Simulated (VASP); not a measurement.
Runs of VASP 6.6.1 on PtSeS. The cell holds a slab with vacuum, 3 atoms: a = 3.219 Å, b = 3.219 Å, c = 32.000 Å, α = 90.00°, β = 90.00°, γ = 120.00°. The cell was built by a generator and needn't be a form met in nature.

```csv
cell,k mesh,mesh quality,gap on the mesh (eV),largest force (eV/Å),work function (eV)
"P3m1, 95.69 Å³/atom",6 × 6 × 1,coarse,none,2.62,-
"P3m1, 112.06 Å³/atom",15 × 15 × 1,not flagged,none,0.03,-
"P3m1, 95.69 Å³/atom",9 × 9 × 1,not flagged,none,(b),5.19
"P3m1, 111.7 Å³/atom",15 × 15 × 1,not flagged,none,0.04,(a)
"P3m1, 112.06 Å³/atom",9 × 9 × 1,not flagged,none,0.04,5.04
```

Alike in all rows: task single point; level PBE+D3(BJ); potentials or basis VASP PAW PBE potentials, release 64 (Pt, S, Se); no spin polarisation; cutoff (eV) 520; smearing gaussian 0.1 eV.

**Question.** Fill in the values left out.

**Answer.** (a) 5.03; (b) 2.98.

Caveats: some runs use coarse meshes.

A k mesh can miss the band edges, and the runs leave out spin-orbit coupling on Pt, Se.

A gap of «none» marks a metal or a gap under the smearing width.

Timing: 5 timed runs behind this (PBE+D3(BJ) single point; inputs of 3 atoms) took 44 s to 2.7 min of wall time each (median 96 s), on one MPI rank of AMD EPYC 9R45 (Zen 5). Launch command: `mpirun -np 1 vasp_std > vasp.out`. The hosts were shared with other jobs, which can slow a run.
